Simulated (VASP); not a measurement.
Consider the following.

```
CELL_PARAMETERS angstrom
      3.94370     0.00000     0.00000
      0.00000     3.94370     0.00000
      0.00000     0.00000     3.94370
ATOMIC_POSITIONS crystal
  Na 0.00000 0.00000 0.00000
  Nb 0.50000 0.50000 0.50000
  O  0.50000 0.50000 0.00000
  O  0.00000 0.50000 0.50000
  O  0.50000 0.00000 0.50000
```

Method: PBEsol GGA, VASP's PBE PAW potentials (set 64) (plane waves; VASP). Run with 520 eV cut-off, 10×10×10 Γ-centred mesh, Gaussian smearing of 0.010 eV, potentials Na_pv Nb_sv O.

Task: Predict the energy per atom (σ→0), band gap (on the k-mesh) with the smallest direct gap where there is one.

Result: 
- band gap (on the k-mesh): 1.62 eV
- smallest direct gap (on the k-mesh): 2.39 eV
- energy per atom (σ→0): -8.139 eV/atom

The absolute energy has meaning only against runs of the same code, potentials and settings.

The structure comes from a computed database's NaNbO3 entry (Pm-3m); how it stands against other phases isn't given here. It was relaxed first.
